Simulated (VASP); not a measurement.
Band gaps of ZnHgTe₂ (space group P-4m2) from VASP (PAW), without and with spin-orbit coupling. Semilocal levels are at their own relaxed cell, hybrids and mBJ at PBE's; 0.00 means no gap at that level.  Unless said otherwise, spin-orbit coupling is left out, though it shifts the bands of the heavy elements here.

The cell of the LDA run:

HgZnTe$_{2}$ is taken in the tetragonal space group P-4m2 (No. 115), Pearson symbol tP4. Cell: a = b = 4.3964 Å, c = 6.2254 Å, α = β = γ = 90.00°. Zn on 1c has 4 Te at 2.616 Å (tetrahedral). Hg on 1a is coordinated by 4 Te at 2.775 Å (tetrahedral). Te on 2g has 2 Zn at 2.616 Å and 2 Hg at 2.775 Å (tetrahedral). (Neighbours: up to the widest gap in distance over summed covalent radii, below 1.35, at either atom; cation-cation and far metal-metal contacts left out.)

```json
[
 {"level": "LDA", "gap without SOC (eV)": "0.10", "gap with SOC (eV)": "?", "shift (eV)": "?"}
]
```

Some entries are withheld; supply them.

- LDA, gap with SOC (eV): 0.13
- LDA, shift (eV): +0.03

Only levels that ran to the end are used. Left out are those held back, those with too coarse a band path, GW runs whose mesh misses a band edge, hybrids' fits of cells that aren't cubic and levels without matching references; a question may draw on a part of the rest.

The structure comes from a computed database's ZnHgTe2 entry (P-4m2); how it stands against other phases isn't given here. It was relaxed first, which changed the volume by -6 %. Symmetry was kept, so distortions that lower it aren't found.
